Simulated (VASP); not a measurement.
Level of theory: PBE GGA, VASP's PBE PAW potentials (set 64) (plane waves; VASP).

VASP ran on this input.

**INCAR**
```
# general
SYSTEM = K
PREC   = Accurate
ENCUT  = 400
LREAL  = .FALSE.
LASPH  = .TRUE.

# electronic loop
EDIFF  = 1E-5
NELM   = 100
ALGO   = Normal

# smearing
ISMEAR = 1
SIGMA  = 0.1

# functional
GGA    = PE

# ions
ISIF   = 2

# output
LWAVE  = .FALSE.
LCHARG = .FALSE.
```

### POSCAR
```
K
1.0
 -2.7128740000   2.6689830000   2.5609260000
  2.7128740000  -2.6689830000   2.5609260000
  2.7128740000   2.6689830000  -2.5609260000
K
1
Direct
  0.0000000000   0.0000000000   0.0000000000
```

File KPOINTS:
```
Automatic mesh
0
Gamma
9 9 9
0 0 0
```

POTCAR, in this order: K_sv (PBE.64 set). Program: vasp_std.

What will the output report for the number of irreducible k-points (NKPTS), number of bands (NBANDS), largest plane-wave count, number of space-group operations, FFT grid (NGX, NGY, NGZ)?

```json
{
  "number of irreducible k-points (NKPTS)": "125",
  "number of bands (NBANDS)": "8",
  "largest_plane_wave_count": "1369",
  "number_of_space_group_operations": "8",
  "FFT grid (NGX, NGY, NGZ)": "30 × 30 × 30"
}
```

The crystal is bcc K with its cell strained to body-centred orthorhombic (Immm), which leaves 8 symmetry operations. The cell was not relaxed at this level. The run is one of a series of settings (EDIFF = 1E-5 against the base run), some of them coarse on purpose.
